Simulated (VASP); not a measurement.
Given:

```yaml
crystal:
  lattice:
    - [0.00000, 1.90000, 1.90000]
    - [1.90000, 0.00000, 1.90000]
    - [1.90000, 1.90000, 0.00000]
  atoms:
    - { symbol: Rh, position: [0.00000, 0.00000, 0.00000] }
```

Calculation: r2SCAN meta-GGA, VASP's PBE PAW potentials (set 64) (plane waves; VASP). Numerical set-up: 480 eV cut-off, 20×20×20 Γ-centred mesh, first-order Methfessel-Paxton smearing of 0.10 eV, potentials Rh_pv.

Each row applies one change to this cell, which was relaxed at other settings and keeps the small stress of the first row; at a fixed cut-off the stress holds a Pulay part, so it need not integrate to ΔE exactly. Stress is in GPa, positive when the cell is compressed.

```json
[
 {"change": "none", "ΔE (meV/atom)": "0.0", "σxx": "1.16", "σyy": "1.16", "σzz": "1.16", "largest shear component, with its sign (GPa)": "0.00", "largest force (eV/Å)": "0.000"},
 {"change": "biaxial strain of +0.5 % in the xy plane", "ΔE (meV/atom)": "0.3", "σxx": "-2.05", "σyy": "-2.05", "σzz": "-0.82", "largest shear component, with its sign (GPa)": "0.00", "largest force (eV/Å)": "0.000"},
 {"change": "biaxial strain of -0.5 % in the xy plane", "ΔE (meV/atom)": "2.5", "σxx": "4.57", "σyy": "4.57", "σzz": "3.25", "largest shear component, with its sign (GPa)": "0.00", "largest force (eV/Å)": "0.000"},
 {"change": "biaxial strain of +1.0 % in the xy plane", "ΔE (meV/atom)": "3.3", "σxx": "-5.07", "σyy": "-5.07", "σzz": "-2.69", "largest shear component, with its sign (GPa)": "0.00", "largest force (eV/Å)": "0.000"},
 {"change": "biaxial strain of -1.0 % in the xy plane", "ΔE (meV/atom)": "8.0", "σxx": "8.18", "σyy": "8.18", "σzz": "5.46", "largest shear component, with its sign (GPa)": "0.00", "largest force (eV/Å)": "0.000"},
 {"change": "biaxial strain of +1.5 % in the xy plane", "ΔE (meV/atom)": "8.9", "σxx": "-7.90", "σyy": "-7.90", "σzz": "-4.47", "largest shear component, with its sign (GPa)": "0.00", "largest force (eV/Å)": "0.000"},
 {"change": "biaxial strain of -1.5 % in the xy plane", "ΔE (meV/atom)": "(withheld)", "σxx": "(withheld)", "σyy": "(withheld)", "σzz": "(withheld)", "largest shear component, with its sign (GPa)": "(withheld)", "largest force (eV/Å)": "(withheld)"},
 {"change": "biaxial strain of +2.0 % in the xy plane", "ΔE (meV/atom)": "16.9", "σxx": "-10.56", "σyy": "-10.56", "σzz": "-6.17", "largest shear component, with its sign (GPa)": "0.00", "largest force (eV/Å)": "0.000"},
 {"change": "biaxial strain of -2.0 % in the xy plane", "ΔE (meV/atom)": "(withheld)", "σxx": "(withheld)", "σyy": "(withheld)", "σzz": "(withheld)", "largest shear component, with its sign (GPa)": "(withheld)", "largest force (eV/Å)": "(withheld)"},
 {"change": "biaxial strain of +2.5 % in the xy plane", "ΔE (meV/atom)": "27.1", "σxx": "-13.05", "σyy": "-13.05", "σzz": "-7.77", "largest shear component, with its sign (GPa)": "0.00", "largest force (eV/Å)": "0.000"},
 {"change": "biaxial strain of -2.5 % in the xy plane", "ΔE (meV/atom)": "43.8", "σxx": "20.43", "σyy": "20.43", "σzz": "12.78", "largest shear component, with its sign (GPa)": "0.00", "largest force (eV/Å)": "0.000"},
 {"change": "biaxial strain of +3.0 % in the xy plane", "ΔE (meV/atom)": "39.6", "σxx": "-15.38", "σyy": "-15.38", "σzz": "-9.30", "largest shear component, with its sign (GPa)": "0.00", "largest force (eV/Å)": "0.000"},
 {"change": "biaxial strain of -3.0 % in the xy plane", "ΔE (meV/atom)": "62.7", "σxx": "25.01", "σyy": "25.01", "σzz": "15.47", "largest shear component, with its sign (GPa)": "0.00", "largest force (eV/Å)": "0.000"}
]
```

What belongs in the gaps?

- biaxial strain of -1.5 % in the xy plane, ΔE (meV/atom): 16.6
- biaxial strain of -1.5 % in the xy plane, σxx: 12.02
- biaxial strain of -1.5 % in the xy plane, σyy: 12.02
- biaxial strain of -1.5 % in the xy plane, σzz: 7.79
- biaxial strain of -1.5 % in the xy plane, largest shear component, with its sign (GPa): 0.00
- biaxial strain of -1.5 % in the xy plane, largest force (eV/Å): 0.000
- biaxial strain of -2.0 % in the xy plane, ΔE (meV/atom): 28.4
- biaxial strain of -2.0 % in the xy plane, σxx: 16.10
- biaxial strain of -2.0 % in the xy plane, σyy: 16.10
- biaxial strain of -2.0 % in the xy plane, σzz: 10.22
- biaxial strain of -2.0 % in the xy plane, largest shear component, with its sign (GPa): 0.00
- biaxial strain of -2.0 % in the xy plane, largest force (eV/Å): 0.000

Failed runs are left out, and for metals the shear rows, which the mesh's noise covers.

The compound is Rh in the fcc structure. The cell was not relaxed at this level.
